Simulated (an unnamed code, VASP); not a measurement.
# WSeS: VASP beside the unnamed code, part 3 of 3

One calculation is typed for both programs; each brings its own data sets. How far apart do they land? The cell is taken from a series of runs on this material, whose earlier steps may have relaxed, scaled, displaced or heated it; both programs get it as it stands.

VASP 6.6.1 and the unnamed code.

So far: The starting structure; VASP: zone-centre phonons, PBEsol.

## 3. The unnamed code: zone-centre phonons, PBEsol

Level of this step: the unnamed code beside VASP: Kohn-Sham DFT, plane waves, PBEsol (unnamed code).

The unnamed code runs on its default PAW (the set named soft_2) files.

The same cell, functional and mesh now go to the unnamed code, which takes its cutoff from its data sets.

File input.yaml:

```yaml
crystal:
  lattice:
    - [3.2069649375, 0.0, 0.0]
    - [-1.6034824687, 2.7773131049, 0.0]
    - [0.0, 0.0, 30.4]
  atoms:
    - { symbol: W, position: [0.3333333333, 0.6666666667, 0.3297467033] }
    - { symbol: S, position: [0.6666666667, 0.3333333333, 0.3801864955] }
    - { symbol: Se, position: [0.6666666667, 0.3333333333, 0.2736194327] }
  periodic: [true, true, false]
kpoints:
  mp_grid: { grid: [12, 12, 1] }
hamiltonian:
  xc: pbesol
scf:
  occupations: { method: fixed }
output:
  eigenvalues: true
phonons:
  method: dfpt
  dielectric: true
  raman: true
```

Run with:

```bash
dft run input.yaml --threads 8 --pin off --max-ram 14336MiB --backend cpu --events-out ev --progress --plain --runs-dir out
```

Numbers of over 12 decimals in the logs are rounded to 6 here.

Log:

```text
Warning: phonons.dielectric: true without phonons.rigid_motions: the static dielectric tensor ε⁰ will be withheld (ε∞, Z* and the rows of modes are given); for a crystal or a slab, whose only rigid motions are the translations, set phonons.rigid_motions: translations
Engine: dft, aarch64-unknown-linux-gnu
Pseudopotentials: kind: paw
Pseudopotential: W, paw, valence charge 14, recommended cutoff 420 eV (normal), W.paw
Pseudopotential: S, paw, valence charge 6, recommended cutoff 420 eV (normal), S.paw
Pseudopotential: Se, paw, valence charge 16, recommended cutoff 420 eV (normal), Se.paw
Functional definition: PBEsol
  exchange = pbesol_x
  correlation = pbesol_c
Crystal: 3 atoms, lattice volume = 270.765 Å³
Basis set: ecut = 420 eV, 5357 PW (Γ), exchange–correlation on 48×48×432 points (8 copies of the dense FFT grid, shifted against one another)
Bands: 22, of which v1, the nominal top of the filled ones, is band 18 counted from 1 (17 counted from 0)
Symmetry: 6 space group operations
k-points: 43 of 144 (irreducible under 2 space group operations, time reversal used)
Non-local potential: W, projectors of the file, l = 0: 3, l = 1: 2, l = 2: 2, l = 3: 1
Non-local potential: S, projectors of the file, l = 0: 2, l = 1: 2, l = 2: 2
Non-local potential: Se, projectors of the file, l = 0: 2, l = 1: 2, l = 2: 3, l = 3: 1
PAW form: soft (Blöchl's): semilocal exchange-correlation on the pseudo side does not see the compensation charge
PAW frozen core: W, regenerated for the run's functional, and the local potential with it (the file was generated under x = pbe(κ = 0.804, μ = 0.219515), c = pbe(β = 0.066725))
PAW frozen core: S, regenerated for the run's functional, and the local potential with it (the file was generated under x = pbe(κ = 0.804, μ = 0.219515), c = pbe(β = 0.066725))
PAW frozen core: Se, regenerated for the run's functional, and the local potential with it (the file was generated under x = pbe(κ = 0.804, μ = 0.219515), c = pbe(β = 0.066725))
PAW one-centre angular grid: W, 590 points (default); XC on 64 Gauss nodes
PAW one-centre angular grid: S, 110 points (default); XC on 64 Gauss nodes
PAW one-centre angular grid: Se, 590 points (default); XC on 64 Gauss nodes
Initial density: superposition of atomic densities (neutral atoms: chi_scale 0, normalization atom), corrected by the library's trained network
Initial wavefunctions: pseudopotential atomic-orbital guess
Functional: x = pbesol(κ = 0.804, μ = 0.123457), c = pbesol(β = 0.046)
SCF iter   1: F=—  HF=-16567.877029 eV  |F-HF|=—  |Δ(HF+E_count)|=         —  Δρ=3.85e-3  dr2=2.20e-1  ethr=1.77e-3  ⟨swp⟩=7.3  Hψ=5207  notcnv=0  defer=80
preconditioner: auto → Resta (q_TF=auto, 1.949 Å⁻¹)  ε∞=2.2  [insulator: Δε(μ)=1.842 eV  Ē_g=8.576 eV  n_scr=18 (ndim 8)  ℏωp=9.6 eV  f_vac=0.768  ε∞_Penn≈2.2  vacuum switching on, ρ_ref=5.3e-3 e/Å³]
SCF iter   2: F=—  HF=-16567.904131 eV  |F-HF|=—  |Δ(HF+E_count)|=   2.71e-2  Δρ=3.95e-3  dr2=4.56e-1  ethr=6.12e-4  ⟨swp⟩=4.2  Hψ=2063  notcnv=0  defer=82
SCF iter   3: F=—  HF=-16567.860918 eV  |F-HF|=—  |Δ(HF+E_count)|=   4.32e-2  Δρ=1.60e-3  dr2=2.21e-2  ethr=6.12e-4  ⟨swp⟩=3.2  Hψ=1230  notcnv=0  defer=85
SCF iter   4: F=—  HF=-16567.861642 eV  |F-HF|=—  |Δ(HF+E_count)|=   7.24e-4  Δρ=8.40e-4  dr2=1.69e-3  ethr=6.15e-5  ⟨swp⟩=3.2  Hψ=1725  notcnv=0  defer=85
SCF iter   5: F=—  HF=-16567.862692 eV  |F-HF|=—  |Δ(HF+E_count)|=   1.05e-3  Δρ=2.02e-4  dr2=1.10e-4  ethr=4.70e-6  ⟨swp⟩=3.0  Hψ=2042  notcnv=0  defer=86
SCF iter   6: F=—  HF=-16567.862704 eV  |F-HF|=—  |Δ(HF+E_count)|=   1.21e-5  Δρ=7.69e-5  dr2=1.56e-5  ethr=3.07e-7  ⟨swp⟩=3.5  Hψ=2136  notcnv=0  defer=86
SCF iter   7: F=—  HF=-16567.862714 eV  |F-HF|=—  |Δ(HF+E_count)|=   1.02e-5  Δρ=1.88e-5  dr2=1.97e-6  ethr=4.33e-8  ⟨swp⟩=3.4  Hψ=1746  notcnv=0  defer=86
SCF iter   8: F=—  HF=-16567.862706 eV  |F-HF|=—  |Δ(HF+E_count)|=   7.73e-6  Δρ=4.54e-6  dr2=1.05e-7  ethr=5.46e-9  ⟨swp⟩=3.0  Hψ=1886  notcnv=0  defer=84
SCF iter   9: F=—  HF=-16567.862706 eV  |F-HF|=—  |Δ(HF+E_count)|=   1.78e-7  Δρ=2.24e-6  dr2=1.68e-8  ethr=2.92e-10  ⟨swp⟩=3.3  Hψ=2101  notcnv=0  defer=84
SCF iter  10: F=—  HF=-16567.862706 eV  |F-HF|=—  |Δ(HF+E_count)|=   2.23e-8  Δρ=3.06e-7  dr2=4.16e-10  ethr=4.68e-11  ⟨swp⟩=3.2  Hψ=2101  notcnv=0  defer=82
SCF iter  11: F=-16567.862706 eV  HF=-16567.862706 eV  |F-HF|=2.91e-10  |Δ(HF+E_count)|=   1.30e-9  Δρ=1.09e-7  dr2=7.10e-11  ethr=1.00e-12  ⟨swp⟩=21.4  Hψ=9985  notcnv=0
SCF 1 converged in 11 iterations: F = -16567.862706 eV  dr2 = 7.10e-11
  greatest PAW one-centre occupation: 1.000 electrons in one spin orbital (limit 2), on the Se atom at site 2 (counted from 0), in its partial waves of l = 2
DFPT response loops at Γ: preconditioner auto → none (the input reference at scf.mixing.eps_inf says where Resta's filter doesn't serve); β = 0.50; Broyden in place of MSR1
── the response to a field inside a basis, on 18×18×2 k-points: an SCF that follows is theirs, and a resumed run solves both again ──
Bands: 19, of which v1, the nominal top of the filled ones, is band 18 counted from 1 (17 counted from 0)
k-points: 171
Initial density: handed on by an earlier stage of this run
Initial wavefunctions: pseudopotential atomic-orbital guess (no wavefunctions were taken with the density)
Eigensolver: Dense (171 Hₖ)
SCF iter   1: F=—  HF=-16567.852986 eV  |F-HF|=—  |Δ(HF+E_count)|=         —  Δρ=8.98e-5  dr2=4.88e-6  ethr=1.00e-1
preconditioner: auto → Resta (q_TF=auto, 1.949 Å⁻¹)  ε∞=2.6  [insulator: Δε(μ)=1.846 eV  Ē_g=7.625 eV  n_scr=18 (ndim 8)  ℏωp=9.6 eV  f_vac=0.769  ε∞_Penn≈2.6  vacuum switching on, ρ_ref=4.2e-3 e/Å³]
SCF iter   2: F=—  HF=-16567.852988 eV  |F-HF|=—  |Δ(HF+E_count)|=   2.27e-6  Δρ=4.65e-5  dr2=1.36e-6  ethr=1.36e-8
SCF iter   3: F=—  HF=-16567.852989 eV  |F-HF|=—  |Δ(HF+E_count)|=   1.06e-6  Δρ=7.96e-6  dr2=6.44e-7  ethr=3.79e-9
SCF iter   4: F=—  HF=-16567.852989 eV  |F-HF|=—  |Δ(HF+E_count)|=   5.83e-8  Δρ=3.07e-6  dr2=1.61e-7  ethr=1.79e-9
SCF iter   5: F=—  HF=-16567.852989 eV  |F-HF|=—  |Δ(HF+E_count)|=   9.23e-9  Δρ=1.35e-6  dr2=1.02e-8  ethr=4.48e-10
SCF iter   6: F=—  HF=-16567.852989 eV  |F-HF|=—  |Δ(HF+E_count)|=  3.86e-10  Δρ=5.31e-7  dr2=5.72e-10  ethr=2.82e-11
SCF iter   7: F=-16567.852989 eV  HF=-16567.852989 eV  |F-HF|=1.24e-10  |Δ(HF+E_count)|=  7.53e-10  Δρ=1.31e-7  dr2=4.37e-11  ethr=1.59e-12
SCF 1 converged in 7 iterations: F = -16567.852989 eV  dr2 = 4.37e-11
DFPT response loops at Γ: mixed as the last ones told, above
DFPT response loops at Γ: mixed as the last ones told, above
SCF converged after 11 iterations
Free energy (F): -16567.862706 eV
Harris-Foulkes:  -16567.862706 eV  (|F-HF|=2.91e-10)
Internal energy: -16567.862706 eV  (E = F + TS)
E sigma→0 (E₀):  -16567.862706 eV
Fermi energy:    -5.462496 eV
--- Per-component energies (eV) ---
  E_band       = -1144.108362
  E_kinetic    = 678.532430
  E_local      = -83683.253085  (includes V_loc(G=0)·N_el)
  E_nonlocal   = -560.512449
  E_hartree    = 41380.756593
  E_xc         = -465.830802
  E_vxc        = -425.576063  (∫ρ·V_xc dr)
  E_paw        = -10888.317078  (= ΣΔE_a)
  E_vpaw       = 85.188487  (= ΣTr[D̂ρ^β])
  E_aug_tail   = -0.000665  (compensation charges beyond the density's cutoff)
  E_ewald      = 36969.470157
  E_core_change = 1.292192  (= ΣΔE_core)
  E_smearing   = -0.000000  (= −TS)
  E_closure    = 0.000000  (closes the sum)
  Σ components = -16567.862706   (vs F -16567.862706, Δ=0.00e0)
--- Band table (eV; the first three rows and the last of 43) ---
  k-point 0: bands = [... 14 lower, -7.7593, -6.6845, -6.6845, -5.6004, -2.4203, -2.4203, -2.1487, -2.1487]
  k-point 1: bands = [... 14 lower, -7.9164, -6.8435, -6.7032, -5.6342, -2.6201, -2.5380, -2.3498, -2.1473]
  k-point 2: bands = [... 14 lower, -7.9040, -7.1193, -6.8643, -5.8524, -3.2179, -2.6073, -2.6035, -1.7216]
  k-point 42: bands = [... 14 lower, -8.9892, -8.7397, -7.3686, -5.9866, -3.1989, -2.2956, -2.1284, -0.4944]
--- Phonons (Γ-DFPT): 6 representative perturbations + reference, on 43 of 144 k-points (Σ response iterations 35) ---
  k mesh reduced under 2 symmetry operations, with k and −k counted as one. Each operation leaves every solved perturbation unchanged. A smaller set is not considered because the run solves the response to a homogeneous field
  ASR residual: 2.968e-4 → 0.000e0 eV/Å²; symmetrization residual: 1.851e-5 eV/Å²
  ASR residual per site (eV/Å²): 2.97e-4 5.76e-5 1.31e-5
  Γ frequencies (cm⁻¹): 0.00 0.00 0.00 202.57 202.57 280.62 331.02 331.02 418.85
  ε∞ (high-frequency dielectric tensor):
        3.771493     0.000000     0.000000
        0.000000     3.771493    -0.000000
        0.000000    -0.000000     1.175646
  α∞ (the layer's polarisability for a field applied outside it; Å, Gaussian; ε∞ is over the cell's 30.400 Å):
        6.704672     0.000000     0.000000
        0.000000     6.704672    -0.000000
        0.000000    -0.000000     0.424915
  ε⁰ (static dielectric tensor): not given — the deck does not say what the cell's rigid motions are, and on a molecule in a box or a wire the rigid rotations would enter the sum over the modes at Γ. For a crystal or a slab, whose only rigid motions are the translations, set phonons.rigid_motions: translations.
  Born effective charges Z* (e; rows j = field, columns β = displacement):
    site 0:
        -0.99206   -0.00000   -0.00000
        -0.00000   -0.99206    0.00000
        -0.00000    0.00000   -0.07090
    site 1:
         0.23542    0.00000   -0.00000
        -0.00000    0.23542    0.00000
         0.00000    0.00000    0.02872
    site 2:
         0.75663    0.00000    0.00000
         0.00000    0.75663   -0.00000
         0.00000   -0.00000    0.04217
  Z* charge neutrality: 1.021e-3 e pre-enforcement
  solved inside a basis spanned on kpoints, on 18×18×2 k-points transformed towards the longest dipole: ε∞ is read to err by 1.0e-2, Z* by 1.7e-2 e (field_mesh: kpoints solves on kpoints); Z* is corrected for what the basis lacks
  Raman tensors (in the event stream and the table raman_tensors.tsv): an entry may err by 1.4e-1 Å², one of the second-order susceptibility by 2.9e-2 pm/V (basis, points and sum rule); their sum over the sites missed zero by 1.481e-4 Å² ahead of its enforcement
  optical modes at Γ without the LO–TO term, one row a degenerate level:
      ω (cm⁻¹)  modes    IR ((D/Å)²/amu)  static Raman (Å⁴/amu)  depolarisation
        202.57      2             0.3423                12.9072           0.750
        280.62      1             0.0006               146.6311           0.112
        331.02      2             0.3190               160.0576           0.750
        418.85      1             0.0011                 0.1114           0.238
```

Elapsed: 8.1 min, on 8 threads of Arm Neoverse V1, shared host; peak memory 3.8 GiB.

## 4. Differences

Known differences besides the potentials themselves: fixed occupations in the unnamed code, narrow Gaussian smearing in VASP; the unnamed code cuts the interaction across the vacuum, VASP repeats the sheet without a dipole correction; VASP's response is taken on the typed mesh, the unnamed code refines its own for the field response alone; the data sets hold 36 valence electrons in the unnamed code (on its default PAW (the set named soft_2) files) and 18 in VASP; the cutoff is 420 eV in the unnamed code and 600 eV in VASP; the unnamed code makes its cores anew for this functional, VASP keeps those of its PBE data sets. Total energies have different zeros and are not compared.

The two programs side by side:

```tsv
quantity	unnamed code	VASP	difference
optical mode 1 to 2 (cm⁻¹)	202.6	203.4	-0.42 %
optical mode 3 (cm⁻¹)	280.6	282.8	-0.77 %
optical mode 4 to 5 (cm⁻¹)	331.0	332.9	-0.57 %
optical mode 6 (cm⁻¹)	418.9	421.9	-0.72 %
```

Not compared: the dielectric constant (it scales with the vacuum, whose height the programs need not share). Modes are paired by rising frequency, not by their patterns, so a pair may set unlike modes beside each other; they are those without the splitting of longitudinal modes. Where the cell holds vacuum, a pressure given here is an average over it and none of the material.

## 5. Outcome

- r.m.s. difference of the optical zone-centre modes, each program's sorted by frequency (zone-centre phonons, PBEsol): 1.9 cm⁻¹
- difference in optical mode 3 (zone-centre phonons, PBEsol): -0.8 %

What this shows: The r.m.s. difference of the optical zone-centre modes, each program's sorted by frequency is 1.9 cm⁻¹ (zone-centre phonons, PBEsol). The data sets hold unlike numbers of valence electrons (36 in the unnamed code and 18 in VASP), so part of the differences may come from the potentials. Among the rows given in per cent, the largest difference of the zone-centre phonons, PBEsol pair is in optical mode 3, -0.8 %. How closely two codes agree says nothing of how well the functional describes the real material.

[Lines on the potential files, build, host, timing and source positions are cut from VASP's logs without a mark.]

[Logs are printed without paths, hosts, clocks, repeated set-up lines and the standing remarks that a program may print on its own settings, such as how far it seeks lower states.]

[Hosts, paths, dates, database ids (printed as entryN), source tags and the programs' standing remarks are cut or masked in the printed files.]

[VASP runs that did not converge can be left out without a line of their own.]
